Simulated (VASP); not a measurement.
Data:

```
CELL_PARAMETERS angstrom
     -0.01756     1.75634     1.75634
      1.73877     0.00000     1.73877
      1.75634     1.75634    -0.01756
ATOMIC_POSITIONS crystal
  Ni 0.00000 0.00000 0.00000
```
Starting moments (μB, in the order of the record's atoms Ni): 0.6.

All values below come from PBE GGA, VASP's PBE PAW potentials (set 64) (plane waves; VASP 6.6.1). Numerical set-up: 480 eV cut-off, 16×16×16 Γ-centred mesh, first-order Methfessel-Paxton smearing of 0.10 eV, potentials Ni.

Problem. Give the stress tensor in GPa (positive for a compressed cell).

Solution. 
```
0.70  0.00  2.62
0.00  0.49  0.00
2.62  0.00  0.70
```
The pressure is its mean diagonal, 0.63 GPa.

The compound is Ni in the fcc structure. This cell was strained or had an atom moved on purpose.
